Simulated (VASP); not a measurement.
These are PBEsol GGA, VASP's PBE PAW potentials (set 64) (plane waves; VASP 6.6.1) values and carry that method's errors.

Input for VASP

**INCAR**
```
SYSTEM = GaS
PREC = Accurate
ENCUT = 400
EDIFF = 1E-7
NELM = 100
ALGO = Normal
LREAL = .FALSE.
LASPH = .TRUE.
ISMEAR = 0
SIGMA = 0.01
GGA = PS
LMAXMIX = 4
LWAVE = .FALSE.
LCHARG = .FALSE.
LOPTICS = .TRUE.
NBANDS = 135
NEDOS = 1001
CSHIFT = 0.1
```

File POSCAR:
```
GaS
1
    3.5629711569     0.0000000000    -0.0000000000
   -1.7814855785     3.0856234140     0.0000000000
   -0.0000000000     0.0000000000    15.7051073595
Ga S
4 4
Direct
  0.3333330000   0.6666670000   0.1725349470
  0.6666670000   0.3333330000   0.6725349470
  0.6666670000   0.3333330000   0.8274650530
  0.3333330000   0.6666670000   0.3274650530
  0.3333330000   0.6666670000   0.6033420190
  0.6666670000   0.3333330000   0.1033420190
  0.6666670000   0.3333330000   0.3966579810
  0.3333330000   0.6666670000   0.8966579810
```

### KPOINTS
```
Automatic mesh
0
Gamma
13 13 3
0 0 0
```

POTCAR, in this order: Ga_d S (PBE.64 set). Program: vasp_std.

What VASP printed:

**OUTCAR**
```
 ion  position               nearest neighbor table
   1  0.333  0.667  0.173-   6 2.33   6 2.33   6 2.33   4 2.43
   2  0.667  0.333  0.673-   5 2.33   5 2.33   5 2.33   3 2.43
   3  0.667  0.333  0.827-   8 2.33   8 2.33   8 2.33   2 2.43
   4  0.333  0.667  0.327-   7 2.33   7 2.33   7 2.33   1 2.43
   5  0.333  0.667  0.603-   2 2.33   2 2.33   2 2.33
   6  0.667  0.333  0.103-   1 2.33   1 2.33   1 2.33
   7  0.667  0.333  0.397-   4 2.33   4 2.33   4 2.33
   8  0.333  0.667  0.897-   3 2.33   3 2.33   3 2.33
  LATTYP: Found a hexagonal cell.
 ALAT       =     3.5629711569
 C/A-ratio  =     4.4078682279
 Subroutine PRICEL returns:
 Original cell was already a primitive cell.
 Subroutine GETGRP returns: Found 24 space group operations
The static configuration has the point symmetry D_3d.
 The point group associated with its full space group is D_6h.
The dynamic configuration has the point symmetry D_3d.
 Subroutine INISYM returns: Found 24 space group operations
 Subroutine IBZKPT returns following result:
 Found     42 irreducible k-points:

 Following reciprocal coordinates:
            Coordinates               Weight
  0.000000  0.000000  0.000000      1.000000
  0.076923  0.000000  0.000000      6.000000
  0.153846 -0.000000  0.000000      6.000000
  0.230769  0.000000  0.000000      6.000000
  0.307692 -0.000000  0.000000      6.000000
  0.384615  0.000000  0.000000      6.000000
  0.461538  0.000000  0.000000      6.000000
  0.076923  0.076923  0.000000      6.000000
  0.153846  0.076923  0.000000     12.000000
  0.230769  0.076923  0.000000     12.000000
  0.307692  0.076923  0.000000     12.000000
  0.384615  0.076923  0.000000     12.000000
  0.461538  0.076923  0.000000      6.000000
  0.153846  0.153846  0.000000      6.000000
  0.230769  0.153846  0.000000     12.000000
  0.307692  0.153846  0.000000     12.000000
...
```

OSZICAR:
```
       N       E                     dE             d eps       ncg     rms          rms(c)
DAV:   1     0.672309280921E+03    0.67231E+03   -0.17821E+04 15036   0.711E+02
DAV:   2     0.861968370538E+02   -0.58611E+03   -0.48554E+03 11340   0.249E+02
DAV:   3    -0.310889601598E+02   -0.11729E+03   -0.11267E+03 14113   0.772E+01
DAV:   4    -0.370201339151E+02   -0.59312E+01   -0.58939E+01 13208   0.180E+01
DAV:   5    -0.371370794064E+02   -0.11695E+00   -0.11690E+00 16368   0.250E+00    0.129E+01
DAV:   6    -0.363059434174E+02    0.83114E+00   -0.22109E-01 19168   0.669E+00    0.876E+00
DAV:   7    -0.361922943975E+02    0.11365E+00   -0.28629E-01 13912   0.172E+00    0.907E-01
DAV:   8    -0.361846346788E+02    0.76597E-02   -0.63433E-02 13616   0.937E-01    0.965E-01
DAV:   9    -0.361854135612E+02   -0.77888E-03   -0.73102E-03 13600   0.227E-01    0.424E-01
DAV:  10    -0.361850510164E+02    0.36254E-03   -0.73402E-04 14328   0.815E-02    0.783E-02
DAV:  11    -0.361851876668E+02   -0.13665E-03   -0.17399E-04 12752   0.282E-02    0.675E-02
DAV:  12    -0.361851789515E+02    0.87153E-05   -0.10992E-05 15048   0.956E-03    0.414E-02
DAV:  13    -0.361851831975E+02   -0.42460E-05   -0.45141E-06 12528   0.447E-03    0.256E-03
DAV:  14    -0.361851835390E+02   -0.34145E-06   -0.30586E-07 13760   0.147E-03    0.146E-03
DAV:  15    -0.361851836353E+02   -0.96381E-07   -0.11514E-07 11824   0.767E-04
   1 F= -.36185184E+02 E0= -.36185184E+02  d E =-.593502E-13
 imaginary and real dielectric function
```

File OUTCAR:
```
------------------------ aborting loop because EDIFF is reached ----------------------------------------
  FORCE on cell =-STRESS in cart. coord.  units (eV):
  Direction    XX          YY          ZZ          XY          YZ          ZX
  --------------------------------------------------------------------------------------
  Total        0.0278819      0.0278819      0.1244147     -0.0000000      0.0000000      0.0000000
  in kB        0.2587242      0.2587241      1.1544795     -0.0000000      0.0000000      0.0000000
  external PRESSURE =       0.5573093 kB  Pullay stress =       0.0000000 kB
  volume of cell :      172.66
      direct lattice vectors                 reciprocal lattice vectors
     3.562971157  0.000000000  0.000000000     0.280664635  0.162041809  0.000000000
    -1.781485579  3.085623414  0.000000000     0.000000000  0.324083618  0.000000000
     0.000000000  0.000000000 15.705107359     0.000000000  0.000000000  0.063673554
  FREE ENERGIE OF THE ION-ELECTRON SYSTEM (eV)
  ---------------------------------------------------
  free  energy   TOTEN  =       -36.1851836353 eV

  energy  without entropy=      -36.1851836353  energy(sigma->0) =      -36.18518364

 plasma frequency squared (from intraband transitions) (eV^2)
  --------------------------------------------------------------------------------------
       0.000      -0.000       0.000
      -0.000       0.000       0.000
       0.000       0.000       0.000

 plasma frequency squared (from interband transitions, int dw w eps(2)(w)) (eV^2)
  --------------------------------------------------------------------------------------
     306.189       0.000      -0.000       0.000      -0.000       0.000
      -0.000      -0.000     306.189       0.000       0.000       0.000
      -0.000      -0.000       0.000      -0.000     305.394       0.000
```
(Selected blocks of OUTCAR.)

File OUTCAR:
```
 val. band max:        3.7324761732   @ k =   0.0000   0.0000   0.0000

 cond. band min:       5.3519202202   @ k =   0.4615   0.0000   0.0000


 Fermi energy:         3.7761216474

 k-point     1 :       0.0000    0.0000    0.0000
  band No.  band energies     occupation
      1     -11.1256      2.00000
      2     -11.1214      2.00000
      3     -10.9794      2.00000
      4     -10.9794      2.00000
      5     -10.9793      2.00000
      6     -10.9793      2.00000
      7     -10.9202      2.00000
      8     -10.9202      2.00000
      9     -10.9202      2.00000
     10     -10.9202      2.00000
     11     -10.8897      2.00000
     12     -10.8897      2.00000
     13     -10.8894      2.00000
     14     -10.8894      2.00000
     15     -10.8705      2.00000
     16     -10.8477      2.00000
     17     -10.7301      2.00000
     18     -10.7301      2.00000
     19     -10.7300      2.00000
     20     -10.7300      2.00000
     21     -10.4383      2.00000
     22     -10.2908      2.00000
     23     -10.0859      2.00000
     24      -9.9337      2.00000
     25      -3.2250      2.00000
     26      -2.8356      2.00000
     27      -0.7989      2.00000
     28       0.2464      2.00000
     29       2.2603      2.00000
     30       2.2604      2.00000
     31       2.3393      2.00000
     32       2.3394      2.00000
     33       2.3596      2.00000
     34       2.3597      2.00000
     35       2.3866      2.00000
     36       2.4414      2.00000
     37       2.4415      2.00000
     38       3.7325      2.00000
     39       5.5659      0.00000
     40       6.2049      0.00000
     41       6.7075      0.00000
     42       6.8673      0.00000
     43       8.4759      0.00000
     44       8.4759      0.00000
     45       8.5649      0.00000
     46       8.5650      0.00000
     47       9.6599      0.00000
     48       9.6600      0.00000
     49       9.8148      0.00000
     50       9.8148      0.00000
     51      10.2300      0.00000
...
```

The dielectric response may not be converged in the k-mesh; for small gaps it tends to come out too large. Without a dispersion term in the relaxation, distances and binding between the weakly bound layers, chains or molecules are unreliable, and so is what depends on them.

The structure was generated: GaS was put into the beta-GaS type (P6_3/mmc), which need not be its known phase. It was relaxed first.
